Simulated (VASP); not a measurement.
An input for the unnamed code (written as the equivalent of a VASP run, and not itself run):

Unnamed-code input:
```yaml
crystal:
  lattice:
    - [4.8727570, 0.0000000, 0.0000000]
    - [-2.4363785, 4.2199317, 0.0000000]
    - [0.0000000, 0.0000000, 6.0827878]
  atoms:
    - { symbol: Mg, position: [0.3333330, 0.6666670, 0.2500000] }
    - { symbol: Mg, position: [0.6666670, 0.3333330, 0.7500000] }
    - { symbol: Te, position: [0.3333330, 0.6666670, 0.7500000] }
    - { symbol: Te, position: [0.6666670, 0.3333330, 0.2500000] }
kpoints:
  mp_grid: { grid: [5, 5, 4] }
hamiltonian:
  xc: r2scan
  pseudopotentials: { kind: paw }
scf:
  occupations: { method: gaussian, width: 0.05 }
  max_iter: 100
relax:
  max_steps: 60
  f_tol: 0.02
  cell: {}
output: { forces: true, stress: true, eigenvalues: true }
```

### Question
Write the VASP files for the same calculation (r2SCAN).

### Answer
This is not unique; one that fits is 
**INCAR**
```
ALGO = Normal
EDIFF = 1E-6
EDIFFG = -0.02
ENCUT = 400
IBRION = 2
ISIF = 3
ISMEAR = 0
LASPH = .TRUE.
LCHARG = .FALSE.
LMAXMIX = 4
LMIXTAU = .TRUE.
LREAL = .FALSE.
LWAVE = .FALSE.
METAGGA = R2SCAN
NELM = 100
NSW = 60
PREC = Accurate
SIGMA = 0.05
SYSTEM = MgTe
```

File POSCAR:
```
MgTe
1
    4.8727569978    -0.0000000000     0.0000000000
   -2.4363784989     4.2199316828    -0.0000000000
   -0.0000000000    -0.0000000000     6.0827878231
Mg Te
2 2
Direct
  0.3333330000   0.6666670000   0.2500000000
  0.6666670000   0.3333330000   0.7500000000
  0.3333330000   0.6666670000   0.7500000000
  0.6666670000   0.3333330000   0.2500000000
```

**KPOINTS**
```
Regular mesh
0
gamma
 5 5 4
0 0 0
```

POTCAR, in this order: Mg Te (PBE.64 set). Program: vasp_std.

What does not carry over: each code has its own PAW files, so the cut-off isn't converted (ENCUT is set for VASP's; basis.ecutwfc is left out, and the unnamed code then takes the one that its files recommend); the unnamed code stops its SCF on the density residual and VASP on the energy change (EDIFF).

The structure was generated: MgTe was put into the h-BN type (P6_3/mmc), which need not be its known phase. This run relaxes it. Symmetry was kept, so distortions that lower it aren't found. The start is the result of an earlier pass.
